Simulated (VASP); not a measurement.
Computed with PBEsol GGA, VASP's PBE PAW potentials (set 64) (plane waves; VASP 6.6.1).

A VASP calculation is set up with these files.

POSCAR:
```
PbF2(111) slab
1
    4.1688982290     0.0000000000     0.0000000000
   -2.0844491145     3.6103717470     0.0000000000
    0.0000000000     0.0000000000    25.0998379926
F Pb
6 3
Direct
  0.6666670000   0.3333330000   0.3384044379
  0.3333330000   0.6666670000   0.4642796184
  0.0000000000   0.0000000000   0.4013662926
  0.0000000000   0.0000000000   0.5986337074
  0.6666670000   0.3333330000   0.5357203816
  0.3333330000   0.6666670000   0.6615955621
  0.3333330000   0.6666670000   0.3659454334
  0.0000000000   0.0000000000   0.5000000000
  0.6666670000   0.3333330000   0.6340545666
```

**KPOINTS**
```
K-points
0
G
6 6 1
0 0 0
```

### INCAR
```
# general
SYSTEM =PbF2(111) slab
PREC   =Normal
ENCUT  =450   # plane-wave cut-off (eV)
LREAL  =.False.
LASPH  =.True.

# electronic loop
EDIFF  =1E-6   # SCF stop (eV)
NELM   =100   # most electronic steps
NELMIN =4
ALGO   =Normal   # blocked Davidson
LMAXMIX=4   # l cut-off of mixed one-centre charges

# smearing
ISMEAR =0   # Gaussian
SIGMA  =0.05   # width (eV)

# functional
GGA    =PS   # PBEsol

# output
LWAVE  =.False.
LCHARG =.False.
LORBIT =11   # lm-projected
LVHAR  =.True.

# other
LDIPOL =.True.
IDIPOL =3
DIPOL  =0.5 0.5 0.5
```

POTCAR, in this order: F Pb_d (PBE.64 set). Program: vasp_std. Read from the step before: WAVECAR.

**Question.** What does the run give for the energy per atom (σ→0)?

**Answer.** 
```
Property                        Value
---------------------  --------------
energy per atom (σ→0)  -4.930 eV/atom
```

### OSZICAR
```
       N       E                     dE             d eps       ncg     rms          rms(c)
DAV:   1    -0.443674003227E+02   -0.44367E+02   -0.62623E-05   860   0.527E-02    0.684E-03
DAV:   2    -0.443673980087E+02    0.23139E-05   -0.11860E-05   828   0.266E-02    0.249E-03
DAV:   3    -0.443673974576E+02    0.55113E-06   -0.31884E-06   632   0.155E-02    0.192E-03
DAV:   4    -0.443673973902E+02    0.67404E-07   -0.64902E-07   512   0.641E-03
   1 F= -.44367397E+02 E0= -.44367397E+02  d E =-.150083E-11
```

The cell is a thin slab with vacuum, built from PbF2 (fluorite, the β form): (111) face.
